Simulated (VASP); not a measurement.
# NbTe2 (Fm-3m) in VASP: notebook, part 2 of 2

VASP 6.6.1. The steps go on from the part before.

### Step 4. Relaxation of cell and atoms, PBEsol, target pressure 45 GPa, at which the enthalpy is minimised

INCAR reads:

```
PREC     = Accurate       # precision mode
ENCUT    = 500            # plane-wave cutoff, eV
EDIFF    = 1E-7           # SCF threshold, eV
ISMEAR   = 0              # smearing method
SIGMA    = 0.05           # smearing width, eV
LREAL    = F              # projectors in reciprocal space
LASPH    = T              # aspherical terms in the spheres
NELM     = 120            # most SCF steps
ALGO     = Normal         # electronic algorithm
ISIF     = 3              # what is computed and relaxed
LWAVE    = F              # write WAVECAR
LCHARG   = F              # write CHGCAR
GGA      = PS             # functional
IBRION   = 2              # ionic algorithm
NSW      = 50             # ionic steps
EDIFFG   = -0.03          # ionic threshold
PSTRESS  = 450.0        
GGA_COMPAT= F            
NELMIN   = 4
```

KPOINTS reads:

```
regular mesh
0
Gamma
  5 5 5
```

POSCAR reads:

```
NbTe2
1.0
    0.0000000000      3.3400000000      3.3400000000
    3.3400000000      0.0000000000      3.3400000000
    3.3400000000      3.3400000000      0.0000000000
Nb Te
1 2
Direct
    0.0000000000      0.0000000000      0.0000000000
    0.2500000000      0.2500000000      0.2500000000
    0.7500000000      0.7500000000      0.7500000000
```

Potentials or basis: VASP PAW PBE potentials, release 64 (Nb_sv, Te).

Run with:

```
> cat potpaw_PBE.64/Nb_sv/POTCAR potpaw_PBE.64/Te/POTCAR > POTCAR
> mpirun -np 1 vasp_std > vasp.out
```

OUTCAR:

```text
PREC = Accurate
   ENCUT = 500
   EDIFF = 1E-7
   ISMEAR = 0
   LREAL = F
   LASPH = T
   NELM = 120
   ISIF = 3
   GGA = PS
   IBRION = 2
   NSW = 50
   EDIFFG = -0.03
   PSTRESS = 450.0
   NELMIN = 4

 ion  position               nearest neighbor table
   1  0.000  0.000  0.000-   3 2.89   3 2.89   3 2.89   2 2.89   3 2.89   2 2.89   2 2.89   2 2.89

   2  0.250  0.250  0.250-   1 2.89   1 2.89   1 2.89   1 2.89   3 3.34   3 3.34   3 3.34   3 3.34
                             3 3.34   3 3.34
   3  0.750  0.750  0.750-   1 2.89   1 2.89   1 2.89   1 2.89   2 3.34   2 3.34   2 3.34   2 3.34
                             2 3.34   2 3.34

  LATTYP: Found a face centered cubic cell.
 ALAT       =     6.6800000000

  Lattice vectors:

 A1 = (   0.0000000000,   3.3400000000,   3.3400000000)
 A2 = (   3.3400000000,   0.0000000000,   3.3400000000)
 A3 = (   3.3400000000,   3.3400000000,   0.0000000000)

Analysis of symmetry for initial positions (statically):
=====================================================================
 Subroutine PRICEL returns:
 Original cell was already a primitive cell.

 Routine SETGRP: Setting up the symmetry group for a
 face centered cubic supercell.

 Subroutine GETGRP returns: Found 48 space group operations
 (whereof 48 operations were pure point group operations)
 out of a pool of 48 trial point group operations.

The static configuration has the point symmetry O_h .

Analysis of symmetry for dynamics (positions and initial velocities):
=====================================================================
 Subroutine PRICEL returns:
 Original cell was already a primitive cell.

 Routine SETGRP: Setting up the symmetry group for a
 face centered cubic supercell.

 Subroutine GETGRP returns: Found 48 space group operations
 (whereof 48 operations were pure point group operations)
 out of a pool of 48 trial point group operations.

The dynamic configuration has the point symmetry O_h .

 Subroutine INISYM returns: Found 48 space group operations
 (whereof 48 operations are pure point group operations),
 and found     1 'primitive' translations

[... 92 lines left out ...]
   NELECT =      25.0000    total number of electrons
   NUPDOWN=      -1.0000    fix difference up-down
   EMIN   =  10.00;   EMAX   =-10.00  energy-range for DOS
   EFERMI =   0.00;   METHOD = LEGACY
   ISMEAR =     0;   SIGMA  =   0.05  broadening in eV -4-tet -1-fermi 0-gaus
   EFERMI_NEDOS =   21; number of points for ismear=-14 and -15
   IALGO  =     38    algorithm
   IMIX   =      4    mixing-type and parameters
     AMIX     =   0.40;   BMIX     =  1.00
     AMIX_MAG =   1.60;   BMIX_MAG =  1.00
  volume/ion in A,a.u.               =      24.84       167.63
  Fermi-wavevector in a.u.,A,eV,Ry     =   1.137536  2.149631 17.605768  1.293987
  Thomas-Fermi vector in A             =   2.274241
   LORBIT       =      0    0 simple, 1 ext, 2 COOP (PROOUT), +10 PAW based schemes
   GGA     = PS    functional components
   LHFCALC =     F    Hartree Fock is set to
   AEXX    =    0.0000 exact exchange contribution
   IVDW    =     0    specifies the selected vdW correction
   LEPSILON=     F    determine dielectric tensor
   LRPA    =     F    only Hartree local field effects (RPA)
 conjugate gradient relaxation of ions
 non-spin polarized calculation
 Gauss-broadening in eV      SIGMA  =   0.05
  energy-cutoff  :      500.00
  volume of cell :       74.52
 maximum number of plane-waves:      1917
   NGX = 17   NGY = 17   NGZ = 17

--------------------------------------- Ionic step        1  -------------------------------------------

 number of electron      24.9999999 magnetization

 Free energy of the ion-electron system (eV)
  ---------------------------------------------------
  ext. energy  EPLUGINS =         0.00000000
  ---------------------------------------------------
  free energy    TOTEN  =       -17.95039665 eV

  energy without entropy =      -17.93860270  energy(sigma->0) =      -17.94449968

 E-fermi :   9.0258     XC(G=0): -10.6262

 val. band max:        9.0256117117   @ k =  -0.4000   0.4000   0.2000
 cond. band min:       9.0926000789   @ k =   0.4000   0.4000   0.0000
 fundamental gap:      0.0669883672
 Fermi energy:         9.0257611019

 k-point     1 :       0.0000    0.0000    0.0000
  band No.  band energies     occupation
      1     -45.9391      2.00000
      2     -22.0747      2.00000
      3     -22.0747      2.00000
      4     -22.0747      2.00000
      5      -4.7697      2.00000
      6      -0.3198      2.00000
[... 291 lines left out ...]
  energy  without entropy=      -16.9637513458  energy(sigma->0) =      -16.97012020

  enthalpy is  TOTEN    =         0.6666064623 eV   P V=       17.6430955222

[... ionic steps 4 to 14 ...]

--------------------------------------- Ionic step       15  -------------------------------------------

 number of electron      24.9999999 magnetization

------------------------ aborting loop because EDIFF is reached ----------------------------------------
[... 73 lines left out ...]
--------------------------------------- Ionic step       17  -------------------------------------------

 number of electron      24.9999999 magnetization

 Free energy of the ion-electron system (eV)
  ---------------------------------------------------
  ext. energy  EPLUGINS =         0.00000000
  ---------------------------------------------------
  free energy    TOTEN  =       -15.89907649 eV

  energy without entropy =      -15.89180103  energy(sigma->0) =      -15.89543876

 E-fermi :  12.6281     XC(G=0): -11.8283

 val. band max:       12.6242251098   @ k =  -0.4000   0.2000   0.0000
 cond. band min:      12.7495474878   @ k =   0.2000   0.2000   0.0000
 fundamental gap:      0.1253223780
 Fermi energy:        12.6280817657

 k-point     1 :       0.0000    0.0000    0.0000
  band No.  band energies     occupation
      1     -41.4623      2.00000
      2     -17.7996      2.00000
      3     -17.7996      2.00000
      4     -17.7996      2.00000
      5      -2.9003      2.00000
      6       3.9463      2.00000
[... 213 lines left out ...]
  energy  without entropy=      -15.8918010257  energy(sigma->0) =      -15.89543876

  enthalpy is  TOTEN    =         0.3801280359 eV   P V=       16.2792045279

 reached required accuracy - stopping structural energy minimisation
```

CONTCAR:

```text
NbTe2
   1.00000000000000
    -0.0000000000000000    3.0716171529844285    3.0716171529844285
     3.0716171529844285    0.0000000000000000    3.0716171529844285
     3.0716171529844285    3.0716171529844285   -0.0000000000000000
  Nb              Te
     1     2
Direct
     0.0000000000000000    0.0000000000000000    0.0000000000000000
     0.2500000000000000    0.2500000000000000    0.2500000000000000
     0.7500000000000000    0.7500000000000000    0.7500000000000000

  0.00000000E+00  0.00000000E+00  0.00000000E+00
  0.00000000E+00  0.00000000E+00  0.00000000E+00
  0.00000000E+00  0.00000000E+00  0.00000000E+00
```

Wall time 1.9 min (1 thread of AMD EPYC 9R45 (Zen 5), shared host); peak memory 0.2 GiB.

What came out:

```yaml
Free_energy: -15.8991 eV
Relaxed_volume: 19.32 Å³/atom
Relaxed_cell: a = 4.344 Å, b = 4.344 Å, c = 4.344 Å, α = 60.00°, β = 60.00°, γ = 60.00°
Space_group_after_relaxing_to_0.1_Å: Fm-3m (No. 225)
Energy_change_on_relaxing_the_run_minimises_the_enthalpy: +683.8 meV/atom
Ionic_steps: 17
Pressure_after_relaxing: 44.8 GPa
Band_gap_on_the_k_mesh: zero (an odd number of electrons rules out a gap without spin polarisation)
```

Step by step:
```
step  energy change (eV)  largest force (eV/Å)  pressure (GPa)  volume (Å³)
   1              0.0000                0.0000            2.59        74.52
   2             73.7940                0.0000         1258.96        23.72
   3              0.9739                0.0000           27.64        62.82
   4              1.3332                0.0000           33.45        60.93
   5              2.1320                0.0000           46.07        57.68
   6              2.0445                0.0000           44.65        57.98
   7              2.0450                0.0000           44.66        57.98
   8              2.0466                0.0000           44.68        57.98
   9              2.0466                0.0000           44.69        57.98
  10              2.0467                0.0000           44.69        57.98
  11              2.0467                0.0000           44.69        57.98
  12              2.0468                0.0000           44.69        57.98
  13              2.0469                0.0000           44.69        57.98
  14              2.0472                0.0000           44.69        57.98
  15              2.0478                0.0000           44.70        57.97
  16              2.0490                0.0000           44.72        57.97
  17              2.0513                0.0000           44.75        57.96
```

Final structure:
```yaml
crystal:
  lattice:
    - [0.00000, 3.07162, 3.07162]
    - [3.07162, 0.00000, 3.07162]
    - [3.07162, 3.07162, 0.00000]
  atoms:
    - { symbol: Nb, position: [0.00000, 0.00000, 0.00000] }
    - { symbol: Te, position: [0.25000, 0.25000, 0.25000] }
    - { symbol: Te, position: [0.75000, 0.75000, 0.75000] }
```

Levels at points of the mesh, in eV from the Fermi level:
```
           k point  band 8  band 9  band 10  band 11  band 12  band 13  band 14  band 15  band 16
(0.00, 0.00, 0.00)   -6.40   -6.40    -0.93    -0.93     0.43     0.43     0.43     3.66     3.66
```

Caveat: the cell is relaxed towards a set pressure, so the run minimises the enthalpy, not the energy; the volume moved by over 15 % at a fixed basis, so the end points are rough; the PAW data sets were made with another functional, which shifts forces and pressure a little; spin-orbit coupling is left out, which moves the levels of the heavy elements.

### Step 5. The runs side by side

```csv
cell,gap on the mesh (eV),pressure (GPa)
relaxed to 15 GPa,none,14.9
relaxed to 30 GPa,none,29.9
relaxed to 45 GPa,none,44.8
```

Alike in all rows: task relaxation of cell and atoms; level PBEsol; potentials or basis VASP PAW PBE potentials, release 64 (Nb_sv, Te); no spin polarisation; k mesh 5 × 5 × 5; cutoff (eV) 500; smearing gaussian 0.05 eV.

Caveats: the cell is relaxed towards a set pressure, so the run minimises the enthalpy, not the energy; the PAW data sets were made with another functional, which shifts forces and pressure a little; spin-orbit coupling is left out, which moves the levels of the heavy elements; the volume moved by over 15 % at a fixed basis, so the end points are rough (at least some runs).

Total energies depend on the potentials used, so only differences within one code and one set of settings carry meaning.
